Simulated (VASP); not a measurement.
Data:

```yaml
crystal:
  lattice:
    - [0.00000, 3.23549, 3.23549]
    - [3.23549, 0.00000, 3.23549]
    - [3.23549, 3.23549, 0.00000]
  atoms:
    - { symbol: Mg, position: [0.25000, 0.25000, 0.25000] }
    - { symbol: Mg, position: [0.75000, 0.75000, 0.75000] }
    - { symbol: Ge, position: [0.00000, 0.00000, 0.00000] }
```

All values below come from PBE GGA with D4 dispersion, VASP's PBE PAW potentials (set 64) (plane waves; VASP 6.6.1). Run with 520 eV cut-off, 6×6×6 Γ-centred mesh, Gaussian smearing of 0.050 eV, potentials Mg Ge_d.

Q: Give the stress tensor in GPa (positive for a compressed cell).

A: 
```
-2.79   0.00   0.00
 0.00  -2.79   0.00
 0.00   0.00  -2.79
```
The pressure is its mean diagonal, -2.79 GPa.

The compound is Mg2Ge in the antifluorite structure. This cell is one point of a volume scan, at 1.06 of the reference volume.
